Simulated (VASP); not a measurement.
An input for the unnamed code (written as the equivalent of a VASP run, and not itself run):

Unnamed-code input:
```yaml
crystal:
  lattice:
    - [0.0000000, 2.7411331, 2.7411331]
    - [2.7411331, 0.0000000, 2.7411331]
    - [2.7411331, 2.7411331, 0.0000000]
  atoms:
    - { symbol: Mn, position: [0.0000000, 0.0000000, 0.0000000], spin: 3.2 }
    - { symbol: As, position: [0.2500000, 0.2500000, 0.2500000], spin: -0.2 }
kpoints:
  mp_grid: { grid: [13, 13, 13] }
hamiltonian:
  xc: pbesol
  pseudopotentials: { kind: paw }
magnetization: { spin_polarized: true }
scf:
  occupations: { method: tetrahedron }
  max_iter: 100
output: { forces: true, stress: true, eigenvalues: true }
```

Task: Write the VASP files for the same calculation (PBEsol).

Result: One answer among several that fit: 
**INCAR**
```
! general
SYSTEM   =  MnAs
PREC     =  Accurate
ENCUT    =  400   ! plane-wave cut-off (eV)
LREAL    =  .False.   ! projection in real space or not
LASPH    =  .True.   ! aspherical one-centre terms

! electronic loop
EDIFF    =  1E-7
NELM     =  100   ! most electronic steps
ALGO     =  Normal
LMAXMIX  =  4   ! l cut-off of mixed one-centre charges

! smearing
ISMEAR   =  -5

! functional
GGA      =  PS

! spin
ISPIN    =  2
MAGMOM   =  3.2 -0.2

! ions
ISIF     =  2   ! forces and stress, cell fixed

! output
LWAVE    =  .False.
LCHARG   =  .True.
LORBIT   =  11   ! lm-projected
NEDOS    =  601   ! DOS grid
```

File POSCAR:
```
MnAs
1
    0.0000000000     2.7411330835     2.7411330835
    2.7411330835     0.0000000000     2.7411330835
    2.7411330835     2.7411330835    -0.0000000000
Mn As
1 1
Direct
  0.0000000000   0.0000000000   0.0000000000
  0.2500000000   0.2500000000   0.2500000000
```

**KPOINTS**
```
K-points
0
Gamma
  13 13 13
```

POTCAR, in this order: Mn_pv As (PBE.64 set). Program: vasp_std.

Limits of the translation: each code has its own PAW files, so the cut-off isn't converted (ENCUT is set for VASP's; basis.ecutwfc is left out, and the unnamed code then takes the one that its files recommend); the unnamed code stops its SCF on the density residual and VASP on the energy change (EDIFF).

The structure was generated: MnAs was put into the zinc blende type (F-43m), which need not be its known phase. It was relaxed first, which changed the volume by -22 %.
